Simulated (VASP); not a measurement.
These are PBE GGA, VASP's PBE PAW potentials (set 64) (plane waves; VASP) values and carry that method's errors.

VASP input:

POSCAR:
```
CuAu
7.340
  0.3814713896   0.0000000000   0.0000000000
  0.0000000000   0.3814713896   0.0000000000
  0.0000000000   0.0000000000   0.5000000000
Cu Au
1 1
Cartesian
  0.0000000000   0.0000000000   0.0000000000
  0.1907356948   0.1907356948   0.2500000000
```

**KPOINTS**
```
Automatic mesh
0
Monkhorst-Pack
14 14 10
0 0 0
```

### INCAR
```
# general
SYSTEM =CuAu
PREC   =Accurate
ENCUT  =400
LREAL  =.FALSE.
LASPH  =.TRUE.

# electronic loop
EDIFF  =1E-6
NELM   =100
ALGO   =Normal
LMAXMIX=6

# smearing
ISMEAR =1
SIGMA  =0.1

# functional
GGA    =PE

# ions
ISIF   =2

# output
LWAVE  =.FALSE.
LCHARG =.FALSE.
```

POTCAR, in this order: Cu Au (PBE.64 set). Program: vasp_std.

Output of the run:

File OSZICAR:
```
       N       E                     dE             d eps       ncg     rms          rms(c)
DAV:   1     0.115024419816E+03    0.11502E+03   -0.98516E+03  4376   0.175E+03
DAV:   2    -0.427684832513E+01   -0.11930E+03   -0.11365E+03  4312   0.299E+02
DAV:   3    -0.797966321057E+01   -0.37028E+01   -0.36636E+01  5287   0.632E+01
DAV:   4    -0.801817307060E+01   -0.38510E-01   -0.38503E-01  4731   0.551E+00
DAV:   5    -0.801939339665E+01   -0.12203E-02   -0.12203E-02  6273   0.108E+00    0.118E+01
DAV:   6    -0.745188741040E+01    0.56751E+00   -0.80915E+00  4264   0.824E+01    0.550E+00
DAV:   7    -0.711193590763E+01    0.33995E+00   -0.31742E+00  5216   0.878E+01    0.594E+00
DAV:   8    -0.704631326850E+01    0.65623E-01   -0.29545E-01  5450   0.146E+01    0.277E+00
DAV:   9    -0.703952192629E+01    0.67913E-02   -0.19339E-02  6580   0.299E+00    0.115E-01
DAV:  10    -0.703928184439E+01    0.24008E-03   -0.22256E-03  5657   0.718E-01    0.716E-02
DAV:  11    -0.703928316999E+01   -0.13256E-05   -0.61268E-05  5602   0.950E-02    0.429E-02
DAV:  12    -0.703927853868E+01    0.46313E-05   -0.27752E-06  4121   0.609E-02    0.290E-03
DAV:  13    -0.703927840612E+01    0.13256E-06   -0.67107E-07  2583   0.168E-02
   1 F= -.70392784E+01 E0= -.70393009E+01  d E =0.675618E-04
```

**OUTCAR**
```
------------------------ aborting loop because EDIFF is reached ----------------------------------------
  FORCE on cell =-STRESS in cart. coord.  units (eV):
  Direction    XX          YY          ZZ          XY          YZ          ZX
  --------------------------------------------------------------------------------------
  Total        1.0861066      1.0861066      1.1097093      0.0000000     -0.0000000      0.0000000
  in kB       60.4784854     60.4784854     61.7927711      0.0000000     -0.0000000      0.0000000
  external PRESSURE =      60.9165807 kB  Pullay stress =       0.0000000 kB
  volume of cell :       28.77
      direct lattice vectors                 reciprocal lattice vectors
     2.800000000  0.000000000  0.000000000     0.357142857  0.000000000  0.000000000
     0.000000000  2.800000000  0.000000000     0.000000000  0.357142857  0.000000000
     0.000000000  0.000000000  3.670000000     0.000000000  0.000000000  0.272479564
 POSITION                                       TOTAL-FORCE (eV/Angst)
 -----------------------------------------------------------------------------------
      0.00000      0.00000      0.00000         0.000000      0.000000      0.000000
      1.40000      1.40000      1.83500         0.000000      0.000000      0.000000
 -----------------------------------------------------------------------------------
    total drift:                                0.000000     -0.000000     -0.000000
  FREE ENERGIE OF THE ION-ELECTRON SYSTEM (eV)
  ---------------------------------------------------
  free  energy   TOTEN  =        -7.0392784061 eV

  energy  without entropy=       -7.0393459679  energy(sigma->0) =       -7.03930093
```
(Selected blocks of OUTCAR.)

OUTCAR:
```
 val. band max:        8.9274437747   @ k =   0.4643   0.3214   0.1500

 cond. band min:       8.9800674123   @ k =   0.4643   0.1786   0.3500


 Fermi energy:         8.9642550978

 k-point     1 :       0.0357    0.0357    0.0500
  band No.  band energies     occupation
      1      -0.8831      2.00000
      2       2.2368      2.00000
      3       2.4054      2.00000
      4       4.7749      2.00000
      5       4.8027      2.00000
      6       5.8468      2.00000
      7       6.0511      2.00000
      8       6.7408      2.00000
      9       7.1650      2.00000
     10       7.3062      2.00000
     11       7.4151      2.00000
     12      10.9688      0.00000
     13      17.2415      0.00000
     14      18.8688      0.00000
     15      18.9426      0.00000

 k-point     2 :       0.1071    0.0357    0.0500
  band No.  band energies     occupation
      1      -0.6453      2.00000
      2       2.3524      2.00000
      3       2.5464      2.00000
      4       4.6313      2.00000
      5       4.8473      2.00000
      6       5.7392      2.00000
      7       6.0903      2.00000
      8       6.7351      2.00000
      9       6.9657      2.00000
     10       7.0829      2.00000
     11       7.3884      2.00000
     12      11.5903      0.00000
     13      16.7316      0.00000
     14      18.0516      0.00000
     15      19.2936      0.00000

 k-point     3 :       0.1786    0.0357    0.0500
  band No.  band energies     occupation
      1      -0.1938      2.00000
      2       2.5156      2.00000
      3       2.8707      2.00000
      4       4.3571      2.00000
      5       4.9410      2.00000
      6       5.5423      2.00000
      7       6.1387      2.00000
      8       6.6016      2.00000
      9       6.7489      2.00000
     10       6.9140      2.00000
     11       7.3090      2.00000
     12      12.5769      0.00000
     13      15.1917      0.00000
     14      17.8236      0.00000
     15      20.0087      0.00000
...
```

Unless said otherwise, spin-orbit coupling is left out, though it shifts the bands of the heavy elements here.

The compound is CuAu in the L1_0 structure, a metal: the "val. band max" and "cond. band min" lines only give the levels next to the Fermi energy on this k-mesh, and the space between them is no band gap. The cell was not relaxed at this level. The run is one of a series of settings (KPOINTS 14×14×10 Monkhorst-Pack mesh against the base run), some of them coarse on purpose.
